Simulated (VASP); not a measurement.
Method: LDA (Ceperley-Alder, Perdew-Zunger), VASP's LDA PAW potentials (set 64) (plane waves; VASP).

A VASP calculation is set up with these files.

INCAR:
```
SYSTEM=Re
PREC=Accurate; ENCUT=520; LREAL=F
LASPH=T; ICHARG=11
EDIFF=1E-7; NELM=100; ALGO=Normal
LMAXMIX=6
ISMEAR=0; SIGMA=0.05
LWAVE=F; LCHARG=F; LORBIT=11
```

File KPOINTS:
```
k-points along high-symmetry lines
10
Line-mode
Reciprocal
  0.000000   0.000000   0.000000 ! GAMMA
  0.000000   0.500000   0.000000 ! M

  0.000000   0.500000   0.000000 ! M
 -0.333333   0.666667   0.000000 ! K

 -0.333333   0.666667   0.000000 ! K
  0.000000   0.000000   0.000000 ! GAMMA

  0.000000   0.000000   0.000000 ! GAMMA
  0.000000   0.000000   0.500000 ! A

  0.000000   0.000000   0.500000 ! A
  0.000000   0.500000   0.500000 ! L

  0.000000   0.500000   0.500000 ! L
 -0.333333   0.666667   0.500000 ! H

 -0.333333   0.666667   0.500000 ! H
  0.000000   0.000000   0.500000 ! A

  0.000000   0.500000   0.500000 ! L
  0.000000   0.500000   0.000000 ! M

 -0.333333   0.666667   0.500000 ! H
 -0.333333   0.666667   0.000000 ! K
```

POSCAR:
```
Re
1
    1.3699351254    -2.3727971283     0.0000000000
    1.3699351254     2.3727971283     0.0000000000
    0.0000000000     0.0000000000     4.4276434356
Re
2
Direct
  0.3333330000   0.6666670000   0.2500000000
  0.6666670000   0.3333330000   0.7500000000
```

POTCAR, in this order: Re (LDA.64 set). Program: vasp_std. Read from the step before: CHGCAR.

Output

OSZICAR:
```
       N       E                     dE             d eps       ncg     rms          rms(c)
DAV:   1     0.117954310407E+03    0.11795E+03   -0.61129E+03  2164   0.132E+03
DAV:   2    -0.185021905032E+02   -0.13646E+03   -0.12481E+03  3177   0.532E+02
DAV:   3    -0.269711258025E+02   -0.84689E+01   -0.71971E+01  3324   0.150E+02
DAV:   4    -0.274422214746E+02   -0.47110E+00   -0.38622E+00  3425   0.244E+01
DAV:   5    -0.274555470642E+02   -0.13326E-01   -0.12806E-01  3335   0.285E+00
DAV:   6    -0.274557808220E+02   -0.23376E-03   -0.23269E-03  3345   0.329E-01
DAV:   7    -0.274557929911E+02   -0.12169E-04   -0.12137E-04  3276   0.502E-02
DAV:   8    -0.274557935990E+02   -0.60791E-06   -0.60691E-06  3255   0.784E-03
DAV:   9    -0.274557936554E+02   -0.56333E-07   -0.56349E-07  2479   0.173E-03
   1 F= -.27455794E+02 E0= -.27453550E+02  d E =-.448642E-02
```

**OUTCAR**
```
 val. band max:        8.1387064125   @ k =  -0.1111   0.2222   0.0000

 cond. band min:       8.1699514229   @ k =   0.0000   0.5000   0.3889



 k-point     1 :       0.0000    0.0000    0.0000
  band No.  band energies     occupation
      1      -1.8156      2.00000
      2       1.3548      2.00000
      3       6.4575      2.00000
      4       6.4647      2.00000
      5       6.4647      2.00000
      6       7.3285      2.00000
      7       7.3285      2.00000
      8       8.2952      0.00026
      9       8.2952      0.00026
     10       8.9148      0.00000
     11      11.5759      0.00000

 k-point     2 :       0.0000    0.0556    0.0000
  band No.  band energies     occupation
      1      -1.6849      2.00000
      2       1.4783      2.00000
      3       6.0859      2.00000
      4       6.5847      2.00000
      5       6.7931      2.00000
      6       7.2341      2.00000
      7       7.4422      2.00000
      8       8.0611      1.99703
      9       8.1921      0.46329
     10       8.5241      0.00000
     11      11.7759      0.00000

 k-point     3 :       0.0000    0.1111    0.0000
  band No.  band energies     occupation
      1      -1.3046      2.00000
      2       1.8248      2.00000
      3       5.6491      2.00000
      4       6.9228      2.00000
      5       6.9404      2.00000
      6       7.1544      2.00000
      7       7.2151      2.00000
      8       7.7782      2.00000
      9       7.9215      2.00000
     10       8.2078      0.23899
     11      11.8399      0.00000

 k-point     4 :       0.0000    0.1667    0.0000
  band No.  band energies     occupation
      1      -0.7114      2.00000
      2       2.3034      2.00000
      3       5.2279      2.00000
      4       6.1061      2.00000
      5       6.6009      2.00000
      6       7.5189      2.00000
      7       7.5612      2.00000
      8       7.6829      2.00000
      9       7.9275      2.00000
     10       8.3213      0.00001
...
```

The density is held fixed in this step, so its total energy and stress have no physical meaning. The Fermi level and occupations come from the k-points of the path alone, not from a full mesh. Re is a metal: the "val. band max" and "cond. band min" are only the levels on the path next to that Fermi level, not the edges of a gap. Unless said otherwise, spin-orbit coupling is left out, though it shifts the bands of the heavy elements here.

The compound is Re in the hcp structure. It was relaxed first.
